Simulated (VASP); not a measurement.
Computed with PBE GGA with spin-orbit coupling, VASP's PBE PAW potentials (set 64) (plane waves; VASP).

The input files of a VASP run:

**POSCAR**
```
SrF2
1.0
  0.0000000000   2.8473880000   2.8473880000
  2.8473880000   0.0000000000   2.8473880000
  2.8473880000   2.8473880000   0.0000000000
Sr F
1 2
Cart
  0.0000000000   0.0000000000   0.0000000000
  4.2710820000   4.2710820000   4.2710820000
  1.4236940000   1.4236940000   1.4236940000
```

### INCAR
```
# general
SYSTEM         =  SrF2
PREC           =  Accurate
ENCUT          =  400
LREAL          =  .FALSE.   # projection in real space or not
LASPH          =  .TRUE.   # aspherical one-centre terms

# electronic loop
EDIFF          =  1E-6   # SCF stop (eV)
NELM           =  100   # most electronic steps
ALGO           =  Normal   # blocked Davidson
LMAXMIX        =  4

# smearing
ISMEAR         =  0
SIGMA          =  0.01   # width (eV)

# functional
GGA            =  PE   # PBE
GGA_COMPAT     =  .FALSE.

# spin
MAGMOM         =  0.0 0.0 0.0 0.0 0.0 0.0 0.0 0.0 0.0
LSORBIT        =  .TRUE.
LNONCOLLINEAR  =  .TRUE.

# ions
ISIF           =  2   # forces and stress, cell fixed

# output
LWAVE          =  .FALSE.
LCHARG         =  .FALSE.
LORBIT         =  11   # lm-projected
```

### KPOINTS
```
kpoints
0
Gamma
8 8 8
```

POTCAR, in this order: Sr_sv F (PBE.64 set). Program: vasp_ncl.

At this cut-off the stress carries a Pulay error, which pulls relaxed volumes low.

Problem. Predict the energy per atom (σ→0), band gap (on the k-mesh).

Solution. 
```
Quantity                          Result
------------------------  --------------
energy per atom (σ→0)     -5.702 eV/atom
band gap (on the k-mesh)         7.25 eV
```

File OSZICAR:
```
...
DAV:   8    -0.170952407638E+02   -0.13580E-01   -0.32601E-02  2160   0.213E+00    0.280E+00
DAV:   9    -0.171006200797E+02   -0.53793E-02   -0.36610E-03  2360   0.444E-01    0.329E-01
DAV:  10    -0.171049950083E+02   -0.43749E-02   -0.32033E-03  1952   0.398E-01    0.250E-01
DAV:  11    -0.171056584447E+02   -0.66344E-03   -0.41918E-04  2096   0.146E-01    0.868E-02
DAV:  12    -0.171057399090E+02   -0.81464E-04   -0.69442E-05  2024   0.634E-02    0.272E-02
DAV:  13    -0.171057598123E+02   -0.19903E-04   -0.20921E-05  2136   0.312E-02    0.139E-02
DAV:  14    -0.171057600869E+02   -0.27459E-06   -0.44803E-07  1712   0.477E-03
   1 F= -.17105760E+02 E0= -.17105760E+02  d E =-.202646E-12  mag=     0.0000     0.0000    -0.0000
```

The structure is a computed database's fluorite SrF2 entry with its cell rescaled, which leaves the lattice constant shorter than the measured one, so the gap is that of a compressed crystal; how it stands against other phases isn't given here. The cell was not relaxed at this level. The run is one of a series of settings (GGA_COMPAT = .FALSE., LNONCOLLINEAR = .TRUE., LSORBIT = .TRUE., MAGMOM = 0.0 0.0 0.0 0.0 0.0 0.0 0.0 0.0 0.0, program vasp_ncl against the base run), some of them coarse on purpose.
